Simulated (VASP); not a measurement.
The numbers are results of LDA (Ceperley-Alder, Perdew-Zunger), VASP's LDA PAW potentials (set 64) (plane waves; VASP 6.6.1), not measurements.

Input for VASP

### KPOINTS
```
Regular mesh
0
G
7 7 7
```

**POSCAR**
```
SiS2
1
   -2.7259680000     2.7259680000     4.2532760000
    2.7259680000    -2.7259680000     4.2532760000
    2.7259680000     2.7259680000    -4.2532760000
Si S
2 4
Direct
  0.7500000000   0.2500000000   0.5000000000
  0.0000000000   0.0000000000   0.0000000000
  0.0920100000   0.1250000000   0.4670100000
  0.8750000000   0.3420100000   0.9670100000
  0.6579900000   0.6250000000   0.5329900000
  0.3750000000   0.9079900000   0.0329900000
```

INCAR:
```
ALGO = Normal
EDIFF = 1E-6
ENCUT = 300
ISIF = 2
ISMEAR = 0
LASPH = .True.
LCHARG = .False.
LREAL = .False.
LWAVE = .False.
NELM = 100
PREC = Accurate
SIGMA = 0.01
SYSTEM = SiS2
```

POTCAR, in this order: Si S (LDA.64 set). Program: vasp_std.

The resulting files:

File OSZICAR:
```
       N       E                     dE             d eps       ncg     rms          rms(c)
DAV:   1     0.120652150971E+03    0.12065E+03   -0.10072E+04  1600   0.870E+02
DAV:   2    -0.260719701122E+02   -0.14672E+03   -0.14063E+03  2268   0.189E+02
DAV:   3    -0.351480073734E+02   -0.90760E+01   -0.90057E+01  1920   0.545E+01
DAV:   4    -0.353527183510E+02   -0.20471E+00   -0.20407E+00  2092   0.929E+00
DAV:   5    -0.353579135314E+02   -0.51952E-02   -0.51926E-02  1908   0.136E+00    0.183E+01
DAV:   6    -0.345690541106E+02    0.78886E+00   -0.12840E+00  1888   0.529E+00    0.114E+01
DAV:   7    -0.344122661042E+02    0.15679E+00   -0.72966E-01  1824   0.416E+00    0.238E+00
DAV:   8    -0.344008861831E+02    0.11380E-01   -0.92226E-02  1892   0.166E+00    0.791E-01
DAV:   9    -0.344006447079E+02    0.24148E-03   -0.31055E-03  1924   0.359E-01    0.345E-01
DAV:  10    -0.344005556457E+02    0.89062E-04   -0.80811E-04  1884   0.159E-01    0.229E-01
DAV:  11    -0.344005519772E+02    0.36684E-05   -0.95866E-05  1880   0.650E-02    0.409E-02
DAV:  12    -0.344005512287E+02    0.74853E-06   -0.70913E-06  1908   0.162E-02
   1 F= -.34400551E+02 E0= -.34400551E+02  d E =-.126344E-40
```

### OUTCAR
```
------------------------ aborting loop because EDIFF is reached ----------------------------------------
  FORCE on cell =-STRESS in cart. coord.  units (eV):
  Direction    XX          YY          ZZ          XY          YZ          ZX
  --------------------------------------------------------------------------------------
  Total        2.6726113      2.6726113      1.3658012      0.0000000      0.0000000      0.0000000
  in kB       33.8704780     33.8704780     17.3090413      0.0000000      0.0000000      0.0000000
  external PRESSURE =      28.3499991 kB  Pullay stress =       0.0000000 kB
  volume of cell :      126.42
      direct lattice vectors                 reciprocal lattice vectors
    -2.725968000  2.725968000  4.253276000     0.000000000  0.183421082  0.117556444
     2.725968000 -2.725968000  4.253276000     0.183421082  0.000000000  0.117556444
     2.725968000  2.725968000 -4.253276000     0.183421082  0.183421082  0.000000000
 POSITION                                       TOTAL-FORCE (eV/Angst)
 -----------------------------------------------------------------------------------
      0.00000      2.72597      2.12664        -0.000000     -0.000000     -0.000000
      0.00000      0.00000      0.00000        -0.000000     -0.000000      0.000000
      1.36298      1.18312     -1.06332        -0.000000      0.738112     -0.000000
      1.18312      4.08895      1.06332         0.738112     -0.000000     -0.000000
      1.36298      1.54284      3.18996        -0.000000     -0.738112      0.000000
      1.54284     -1.36298      5.31659        -0.738112     -0.000000      0.000000
 -----------------------------------------------------------------------------------
    total drift:                                0.000001      0.000001      0.000001
  FREE ENERGIE OF THE ION-ELECTRON SYSTEM (eV)
  ---------------------------------------------------
  free  energy   TOTEN  =       -34.4005512287 eV

  energy  without entropy=      -34.4005512287  energy(sigma->0) =      -34.40055123
```
(Selected blocks of OUTCAR.)

### OUTCAR
```
 val. band max:        3.0455288214   @ k =  -0.2857   0.4286   0.2857

 cond. band min:       6.0252233991   @ k =   0.0000   0.0000   0.0000


 Fermi energy:         3.1378523438

 k-point     1 :       0.0000    0.0000    0.0000
  band No.  band energies     occupation
      1     -11.4141      2.00000
      2      -8.8099      2.00000
      3      -8.8099      2.00000
      4      -8.2604      2.00000
      5      -5.5066      2.00000
      6      -2.0332      2.00000
      7      -2.0332      2.00000
      8      -1.1751      2.00000
      9      -1.0026      2.00000
     10      -0.3447      2.00000
     11       1.1796      2.00000
     12       1.6448      2.00000
     13       1.6448      2.00000
     14       2.5843      2.00000
     15       2.5843      2.00000
     16       2.9575      2.00000
     17       6.0252      0.00000
     18       7.4523      0.00000
     19       7.6117      0.00000
     20       8.8874      0.00000

 k-point     2 :       0.1429    0.0000    0.0000
  band No.  band energies     occupation
      1     -11.3350      2.00000
      2      -8.9269      2.00000
      3      -8.8334      2.00000
      4      -8.3578      2.00000
      5      -5.3343      2.00000
      6      -2.1965      2.00000
      7      -2.0138      2.00000
      8      -1.2931      2.00000
      9      -0.4845      2.00000
     10      -0.3302      2.00000
     11       1.2274      2.00000
     12       1.5948      2.00000
     13       1.7865      2.00000
     14       2.2303      2.00000
     15       2.5303      2.00000
     16       2.8452      2.00000
     17       6.3060      0.00000
     18       7.6094      0.00000
     19       7.8512      0.00000
     20       8.6396      0.00000

 k-point     3 :       0.2857    0.0000   -0.0000
  band No.  band energies     occupation
      1     -11.1175      2.00000
      2      -9.2829      2.00000
      3      -8.8711      2.00000
      4      -8.5016      2.00000
      5      -4.9715      2.00000
...
```

The structure comes from a computed database's SiS2 entry; how it stands against other phases isn't given here. The cell was not relaxed at this level.
